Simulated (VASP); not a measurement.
All values below come from PBEsol GGA, VASP's PBE PAW potentials (set 64) (plane waves; VASP 6.6.1).

VASP ran on this input.

POSCAR:
```
ZnS
12.3999190
  0.1525611668  -0.2642436888  -0.0022884175
  0.1525611668   0.2642436888  -0.0022884175
 -0.0074999997   0.0000000000   0.4999999811
Zn S
2 2
Cart
  0.1488098312  -0.0880814058   0.2478006229
  0.1525598310   0.0880814058  -0.0021993677
  0.1460000028  -0.0880814058   0.4351225162
  0.1497500026   0.0880814058   0.1851225256
```

### INCAR
```
ALGO = Normal
EDIFF = 1E-7
ENCUT = 480
GGA = PS
ISIF = 2
ISMEAR = 0
LASPH = T
LCHARG = F
LMAXMIX = 4
LREAL = F
LWAVE = F
NELM = 100
PREC = Accurate
SIGMA = 0.05
SYSTEM = ZnS
```

**KPOINTS**
```
Automatic mesh
0
Gamma
6 6 4
0 0 0
```

POTCAR, in this order: Zn S (PBE.64 set). Program: vasp_std.

The resulting files:

### OSZICAR
```
       N       E                     dE             d eps       ncg     rms          rms(c)
DAV:   1     0.227822405166E+03    0.22782E+03   -0.16761E+04  2068   0.188E+03
DAV:   2     0.551815071227E+01   -0.22230E+03   -0.21698E+03  2172   0.368E+02
DAV:   3    -0.154862086349E+02   -0.21004E+02   -0.20885E+02  2482   0.116E+02
DAV:   4    -0.159654036717E+02   -0.47920E+00   -0.47865E+00  2452   0.181E+01
DAV:   5    -0.159743494486E+02   -0.89458E-02   -0.89448E-02  2484   0.243E+00    0.103E+01
DAV:   6    -0.151391807210E+02    0.83517E+00   -0.21985E+00  2834   0.479E+01    0.783E+00
DAV:   7    -0.151775736757E+02   -0.38393E-01   -0.20406E+00  2170   0.841E+00    0.329E+00
DAV:   8    -0.151549424236E+02    0.22631E-01   -0.10114E-01  2866   0.460E+00    0.108E+00
DAV:   9    -0.151542576678E+02    0.68476E-03   -0.25522E-02  2898   0.271E+00    0.260E-01
DAV:  10    -0.151543712639E+02   -0.11360E-03   -0.12624E-03  2378   0.428E-01    0.190E-01
DAV:  11    -0.151544902646E+02   -0.11900E-03   -0.22017E-04  2418   0.217E-01    0.627E-02
DAV:  12    -0.151544958116E+02   -0.55470E-05   -0.58390E-05  2530   0.102E-01    0.225E-02
DAV:  13    -0.151544967418E+02   -0.93020E-06   -0.35923E-06  2398   0.182E-02    0.120E-02
DAV:  14    -0.151544977308E+02   -0.98894E-06   -0.20211E-06  2750   0.230E-02    0.486E-03
DAV:  15    -0.151544975265E+02    0.20425E-06   -0.54021E-07  2402   0.145E-02    0.188E-03
DAV:  16    -0.151544975201E+02    0.64720E-08   -0.93069E-08  1328   0.212E-03
   1 F= -.15154498E+02 E0= -.15154498E+02  d E =-.450645E-13
```

### OUTCAR
```
------------------------ aborting loop because EDIFF is reached ----------------------------------------
  FORCE on cell =-STRESS in cart. coord.  units (eV):
  Direction    XX          YY          ZZ          XY          YZ          ZX
  --------------------------------------------------------------------------------------
  Total        0.1138985      0.1019594      0.1423687      0.0000000      0.0000000      0.5498964
  in kB        2.3747673      2.1258384      2.9683679      0.0000000      0.0000000     11.4652632
  external PRESSURE =       2.4896578 kB  Pullay stress =       0.0000000 kB
  volume of cell :       76.84
      direct lattice vectors                 reciprocal lattice vectors
     1.891746111 -3.276600337 -0.028376192     0.264365563 -0.152597189  0.003965483
     1.891746111  3.276600337 -0.028376192     0.264365563  0.152597189  0.003965483
    -0.092999389  0.000000000  6.199959266     0.002419915  0.000000000  0.161327681
  FREE ENERGIE OF THE ION-ELECTRON SYSTEM (eV)
  ---------------------------------------------------
  free  energy   TOTEN  =       -15.1544975201 eV

  energy  without entropy=      -15.1544975201  energy(sigma->0) =      -15.15449752
```
(Selected blocks of OUTCAR.)

File OUTCAR:
```
 val. band max:        2.3110799030   @ k =   0.0000   0.0000   0.0000

 cond. band min:       4.4480503022   @ k =   0.0000   0.0000   0.0000


 Fermi energy:         2.5466473806

 k-point     1 :       0.0000    0.0000    0.0000
  band No.  band energies     occupation
      1     -11.0861      2.00000
      2     -10.0835      2.00000
      3      -4.2037      2.00000
      4      -4.1922      2.00000
      5      -4.1921      2.00000
      6      -4.1041      2.00000
      7      -4.1039      2.00000
      8      -3.7228      2.00000
      9      -3.7227      2.00000
     10      -3.6452      2.00000
     11      -3.6384      2.00000
     12      -3.4932      2.00000
     13      -3.2570      2.00000
     14       1.3419      2.00000
     15       1.3431      2.00000
     16       2.1765      2.00000
     17       2.2835      2.00000
     18       2.3111      2.00000
     19       4.4481      0.00000
     20       5.2995      0.00000
     21       8.4790      0.00000
     22       8.4812      0.00000

 k-point     2 :       0.1667   -0.0000    0.0000
  band No.  band energies     occupation
      1     -10.8928      2.00000
      2      -9.9786      2.00000
      3      -4.2117      2.00000
      4      -4.1649      2.00000
      5      -4.1561      2.00000
      6      -4.0824      2.00000
      7      -4.0489      2.00000
      8      -3.7501      2.00000
      9      -3.7296      2.00000
     10      -3.7215      2.00000
     11      -3.6304      2.00000
     12      -3.4186      2.00000
     13      -2.9899      2.00000
     14       0.0661      2.00000
     15       0.9112      2.00000
     16       0.9338      2.00000
     17       1.9396      2.00000
     18       2.0545      2.00000
     19       5.6117      0.00000
     20       6.2659      0.00000
     21       7.9651      0.00000
     22       8.9196      0.00000

 k-point     3 :       0.3333   -0.0000    0.0000
  band No.  band energies     occupation
      1     -10.4261      2.00000
...
```

The compound is ZnS in the wurtzite structure, the high-temperature form. This cell was strained or had an atom moved on purpose.
